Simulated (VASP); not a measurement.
# NbSiAu (P1) in VASP: single point with PBE

Aim: the single point of NbSiAu with PBE.

Everything below comes from runs of VASP 6.6.1. Logs are shortened: lines on timing, memory, paths and dates and some standing lists are left out, and cuts for length are marked.

### 1 Starting point

The typed cell holds 12 atoms: a = 6.712 Å, b = 3.945 Å, c = 7.589 Å, α = 88.97°, β = 89.65°, γ = 90.11°.

The cell was built by a generator and needn't be a form met in nature.

### 2 Single point, PBE

INCAR reads:

```
PREC = Accurate ; ENCUT = 520
EDIFF = 1E-7 ; ISMEAR = -1
SIGMA = 0.1 ; LREAL = False
LASPH = True ; NELM = 100
ALGO = Fast ; ISIF = 2
LWAVE = False ; LCHARG = False
GGA = PE ; NBANDS = 68
```

KPOINTS reads:

```
Automatic mesh
0
Gamma
  3 5 3
```

POSCAR reads:

```
NbSiAu
1.0
    6.7122030000     -0.0066570000      0.0206730000
   -0.0039080000      3.9446000000      0.0350990000
    0.0236140000      0.0682940000      7.5887120000
Au Si Nb
4 4 4
Direct
    0.1683430000      0.2463920000      0.5867210000
    0.3659070000      0.7606920000      0.0642820000
    0.6237090000      0.2372550000      0.9321920000
    0.8452680000      0.7199820000      0.4212150000
    0.7658920000      0.2676630000      0.6226790000
    0.7617060000      0.7262130000      0.1364210000
    0.2714660000      0.2508830000      0.8726910000
    0.2191670000      0.7193630000      0.3735280000
    0.0396090000      0.2433190000      0.1608140000
    0.4715960000      0.7233570000      0.6493120000
    0.5158720000      0.2720620000      0.3217400000
    0.9881060000      0.7995070000      0.8285160000
```

Potentials or basis: VASP PAW PBE potentials, release 64 (Au, Si, Nb_sv).

The run is started by

```bash
> cat potpaw_PBE.64/Au/POTCAR potpaw_PBE.64/Si/POTCAR potpaw_PBE.64/Nb_sv/POTCAR > POTCAR
> mpirun -np 1 vasp_std > vasp.out
```

OUTCAR:

```text
PREC = Accurate
   ENCUT = 520
   EDIFF = 1E-7
   ISMEAR = -1
   LREAL = False
   LASPH = True
   NELM = 100
   ISIF = 2
   GGA = PE

 ion  position               nearest neighbor table
   1  0.168  0.246  0.587-   7 2.28   8 2.47   8 2.68   5 2.72  12 2.79  10 2.82  10 2.94  11 3.07
                            12 3.12   4 3.12   4 3.27
   2  0.366  0.761  0.064-   7 2.48   8 2.54   7 2.58   6 2.72   3 2.73   3 2.89  11 2.91   9 3.00
                            11 3.01   9 3.07  12 3.12  10 3.23
   3  0.624  0.237  0.932-   7 2.41   5 2.53   6 2.66   6 2.69   2 2.73   2 2.89  10 3.04  11 3.04
                            12 3.10  10 3.15   9 3.30
   4  0.845  0.720  0.421-   6 2.24   5 2.39   8 2.53   5 2.72  11 2.94  10 3.04   9 3.04   9 3.11
                             1 3.12  11 3.19  12 3.26   1 3.27
   5  0.766  0.268  0.623-   4 2.39   3 2.53  10 2.68   1 2.72   4 2.72  12 2.83  11 2.84  10 2.92
                            12 3.03
   6  0.762  0.726  0.136-   4 2.24   3 2.66   9 2.67   3 2.69   2 2.72   9 2.77  11 2.79  12 2.79
                            11 3.07
   7  0.271  0.251  0.873-   1 2.28   3 2.41   2 2.48   2 2.58  12 2.63   9 2.68  10 2.83  12 2.90
                            10 3.02
   8  0.219  0.719  0.374-   1 2.47   4 2.53   2 2.54   1 2.68  11 2.70  10 2.70   9 2.78   9 2.87
                            11 2.97
   9  0.040  0.243  0.161-   6 2.67   7 2.68   6 2.77   8 2.78   8 2.87   2 3.00   4 3.04   2 3.07
                             4 3.11   3 3.30
  10  0.472  0.723  0.649-   5 2.68   8 2.70   1 2.82   7 2.83   5 2.92   1 2.94   7 3.02   3 3.04
                             4 3.04   3 3.15   2 3.23
  11  0.516  0.272  0.322-   8 2.70   6 2.79   5 2.84   2 2.91   4 2.94   8 2.97   2 3.01   3 3.04
                             1 3.07   6 3.07   4 3.19
  12  0.988  0.800  0.829-   7 2.63   6 2.79   1 2.79   5 2.83   7 2.90   5 3.03   3 3.10   2 3.12
                             1 3.12   4 3.26

  LATTYP: Found a triclinic cell.
 ALAT       =     8.4902046512
 B/A-ratio  =     0.4646246174
 C/A-ratio  =     0.7905861416
 COS(alpha) =     0.0019550036
 COS(beta)  =     0.0064345457
 COS(gamma) =     0.4486309600

  Lattice vectors:

 A1 = (   0.0275220000,  -3.8763060000,   7.5536130000)
 A2 = (   0.0039080000,  -3.9446000000,  -0.0350990000)
 A3 = (   6.7122030000,  -0.0066570000,   0.0206730000)

Analysis of symmetry for initial positions (statically):
=====================================================================
 Subroutine PRICEL returns:
 Original cell was already a primitive cell.

 Routine SETGRP: Setting up the symmetry group for a
 triclinic supercell.

 Subroutine GETGRP returns: Found  1 space group operations
 (whereof  1 operations were pure point group operations)
 out of a pool of  2 trial point group operations.

The static configuration has the point symmetry C_1 .

Analysis of symmetry for dynamics (positions and initial velocities):
=====================================================================
 Subroutine PRICEL returns:
 Original cell was already a primitive cell.

 Routine SETGRP: Setting up the symmetry group for a
 triclinic supercell.

 Subroutine GETGRP returns: Found  1 space group operations
 (whereof  1 operations were pure point group operations)
 out of a pool of  2 trial point group operations.

The dynamic configuration has the point symmetry C_1 .

 Subroutine INISYM returns: Found  1 space group operations
 (whereof  1 operations are pure point group operations),
 and found     1 'primitive' translations

----------------------------------------------------------------------------------------

                                     Primitive cell

  volume of cell :     200.9078

  direct lattice vectors                    reciprocal lattice vectors
     6.712203000 -0.006657000  0.020673000     0.148983966  0.000151739 -0.000464963
    -0.003908000  3.944600000  0.035099000     0.000258476  0.253531694 -0.002282442
     0.023614000  0.068294000  7.588712000    -0.000407054 -0.001173038  0.131786491

  length of vectors
     6.712238137  3.944758088  7.589056036     0.148984769  0.253542100  0.131792340

  position of ions in fractional coordinates (direct lattice)
     0.168343000  0.246392000  0.586721000
[... 36 lines left out ...]

  Cartesian coordinates                     Fractional coordinates (reciprocal lattice)
     0.049661322  0.000050580 -0.000154988     0.333333333  0.000000000  0.000000000
     0.000051695  0.050706339 -0.000456488    -0.000000000  0.200000000  0.000000000
    -0.000135685 -0.000391013  0.043928830    -0.000000000  0.000000000  0.333333333

  Length of vectors
     0.049661590  0.050708420  0.043930780

  Shift w.r.t. Gamma in fractional coordinates (k-lattice)
     0.000000000  0.000000000  0.000000000

 Subroutine IBZKPT returns following result:
 ===========================================

 Found     23 irreducible k-points:

 Following reciprocal coordinates:
            Coordinates               Weight
  0.000000  0.000000  0.000000      1.000000
  0.333333 -0.000000  0.000000      2.000000
 -0.000000  0.200000  0.000000      2.000000
  0.333333  0.200000  0.000000      2.000000
 -0.333333  0.200000  0.000000      2.000000
 -0.000000  0.400000  0.000000      2.000000
[... 15 lines left out ...]
  0.333333 -0.200000  0.333333      2.000000
 -0.333333 -0.200000  0.333333      2.000000
   k-points           NKPTS =     23   k-points in BZ     NKDIM =     23   number of bands    NBANDS=     68
   number of dos      NEDOS =    301   number of ions     NIONS =     12
   total plane-waves  NPLWV =  84000
   dimension x,y,z NGX =    50 NGY =   30 NGZ =   56
   dimension x,y,z NGXF=   100 NGYF=   60 NGZF=  112
   ions per type =               4   4   4
   NGX,Y,Z   is equivalent  to a cutoff of  12.38, 12.64, 12.27 a.u.
   NGXF,Y,Z  is equivalent  to a cutoff of  24.77, 25.29, 24.53 a.u.
 SYSTEM =  unknown system
   PREC   = accura    normal or accurate (medium, high low for compatibility)
   ISTART =      0    job   : 0-new  1-cont  2-samecut
   ICHARG =      2    charge: 1-file 2-atom 10-const
   ISPIN  =      1    spin polarized calculation?
   LNONCOLLINEAR =      F non collinear calculations
   LSORBIT =      F    spin-orbit coupling
   LASPH  =      T    aspherical Exc in radial PAW
   ENCUT  =  520.0 eV  38.22 Ry    6.18 a.u.  12.48  7.33 14.11*2*pi/ulx,y,z
   NELM   =    100;   NELMIN=  2; NELMDL= -5     # of ELM steps
   EDIFF  = 0.1E-06   stopping-criterion for ELM
   LREAL  =      F    real-space projection
   EDIFFG = 0.1E-05   stopping-criterion for IOM
   NSW    =      0    number of steps for IOM
   IBRION =     -1    ionic relax: 0-MD 1-quasi-New 2-CG
   NFREE  =      0    steps in history (QN), initial steepest desc. (CG)
   ISIF   =      2    stress and relaxation
   ISYM   =      2    0-nonsym 1-usesym 2-fastsym
   POTIM  = 0.5000    time-step for ionic-motion
   TEBEG  =    0.0;   TEEND  =   0.0 temperature during run
   PSTRESS=    0.0 pullay stress
   NELECT =     112.0000    total number of electrons
   NUPDOWN=      -1.0000    fix difference up-down
   EMIN   =  10.00;   EMAX   =-10.00  energy-range for DOS
   EFERMI =   0.00;   METHOD = LEGACY
   ISMEAR =    -1;   SIGMA  =   0.10  broadening in eV -4-tet -1-fermi 0-gaus
   EFERMI_NEDOS =   21; number of points for ismear=-14 and -15
   IALGO  =     68    algorithm
   IMIX   =      4    mixing-type and parameters
     AMIX     =   0.40;   BMIX     =  1.00
     AMIX_MAG =   1.60;   BMIX_MAG =  1.00
  volume/ion in A,a.u.               =      16.74       112.98
  Fermi-wavevector in a.u.,A,eV,Ry     =   1.347355  2.546131 24.699534  1.815365
  Thomas-Fermi vector in A             =   2.475112
   LORBIT       =      0    0 simple, 1 ext, 2 COOP (PROOUT), +10 PAW based schemes
   GGA     = PE    functional components
   LHFCALC =     F    Hartree Fock is set to
   AEXX    =    0.0000 exact exchange contribution
   IVDW    =     0    specifies the selected vdW correction
   LEPSILON=     F    determine dielectric tensor
   LRPA    =     F    only Hartree local field effects (RPA)
 non-spin polarized calculation
 RMM-DIIS sequential band-by-band and
  energy-cutoff  :      520.00
  volume of cell :      200.91
 maximum number of plane-waves:      5431
 NGX is ok and might be reduce to    50
   NGX = 25   NGY = 15   NGZ = 29

 number of electron     111.9999998 magnetization

 Free energy of the ion-electron system (eV)
  ---------------------------------------------------
  ext. energy  EPLUGINS =         0.00000000
  ---------------------------------------------------
  free energy    TOTEN  =       -77.48385466 eV

  energy without entropy =      -77.29543895  energy(sigma->0) =      -77.38964681

 E-fermi :  10.8550     XC(G=0): -12.0872

 val. band max:       10.8495543167   @ k =  -0.0000   0.2000   0.0000
 cond. band min:      10.8847083674   @ k =   0.3333  -0.2000   0.3333
 fundamental gap:      0.0351540507
 Fermi energy:        10.8549766335

 k-point     1 :       0.0000    0.0000    0.0000
  band No.  band energies     occupation
      1     -44.6588      2.00000
      2     -44.6469      2.00000
      3     -44.5674      2.00000
      4     -44.5501      2.00000
      5     -20.7905      2.00000
      6     -20.7825      2.00000
[... 1622 lines left out ...]
     67      13.3230      0.00000
     68      13.7717      0.00000

------------------------ aborting loop because EDIFF is reached ----------------------------------------

  FORCE on cell =-STRESS in cart. coord.  units (eV):
  Direction    XX          YY          ZZ          XY          YZ          ZX
  --------------------------------------------------------------------------------------
  -------------------------------------------------------------------------------------
  Total       -4.4490028     -3.4226225      6.0874656      1.8049108     -4.2628071      1.1746781
  in kB      -35.4794214    -27.2943555     48.5456558     14.3936053    -33.9945685      9.3676945
  external PRESSURE =      -4.7427071 kB  Pullay stress =       0.0000000 kB

 VOLUME and BASIS-vectors are now :
 -----------------------------------------------------------------------------
  energy-cutoff  :      520.00
  volume of cell :      200.91
      direct lattice vectors                 reciprocal lattice vectors
     6.712203000 -0.006657000  0.020673000     0.148983966  0.000151739 -0.000464963
    -0.003908000  3.944600000  0.035099000     0.000258476  0.253531694 -0.002282442
     0.023614000  0.068294000  7.588712000    -0.000407054 -0.001173038  0.131786491

 POSITION                                       TOTAL-FORCE (eV/Angst)
 -----------------------------------------------------------------------------------
      1.14284      1.01087      4.46458        -0.551212     -0.415645     -2.058617
      2.45459      3.00258      0.52208        -0.955226     -0.605160      0.386244
      4.20755      0.99539      7.09536         2.201713      0.301081     -0.464161
      5.68074      2.86318      3.23922         0.223956      1.372511      1.781071
      5.15448      1.09325      4.75056        -0.262663     -1.302885      0.567696
      5.11311      2.86887      1.07650        -1.002925      0.522830     -2.808110
      1.84176      1.04743      6.63702        -0.414745      0.784973      1.174389
      1.47710      2.86165      2.86438         0.912848      0.990595     -0.238370
      0.26871      0.97052      1.22973        -0.403833     -0.199803     -0.335170
      3.17795      2.89456      4.96258         0.855438      0.947618     -0.170273
      3.46917      1.09171      2.46181         0.032997     -0.935541      1.323883
      6.64881      3.20374      6.33586        -0.636347     -1.460575      0.841421
 -----------------------------------------------------------------------------------
    total drift:                               -0.000026      0.000678     -0.001050

  FREE ENERGIE OF THE ION-ELECTRON SYSTEM (eV)
  ---------------------------------------------------
  free  energy   TOTEN  =       -77.4838546590 eV

  energy  without entropy=      -77.2954389512  energy(sigma->0) =      -77.38964681
```

Wall time 23 min (1 thread of Intel Xeon Platinum 8488C (Sapphire Rapids), shared host); peak memory 0.45 GiB.

Results:

```yaml
Free_energy: -77.4839 eV
Pressure: -0.5 GPa
Largest_force: 3.027 eV/Å
Band_gap_on_the_k_mesh: none (metal or under the smearing width)
```

Forces in eV/Å, atoms in the order of the input:
```
Au  -0.551 -0.416 -2.059
Au  -0.955 -0.605  0.386
Au   2.202  0.301 -0.464
Au   0.224  1.373  1.781
Si  -0.263 -1.303  0.568
Si  -1.003  0.523 -2.808
Si  -0.415  0.785  1.174
Si   0.913  0.991 -0.238
Nb  -0.404 -0.200 -0.335
Nb   0.855  0.948 -0.170
Nb   0.033 -0.936  1.324
Nb  -0.636 -1.461  0.841
```

Caveat: forces of over 1 eV/Å show positions far from the minimum, so gaps and moduli don't describe the material at rest. The run has no spin-orbit coupling, so splittings on Au are missing.
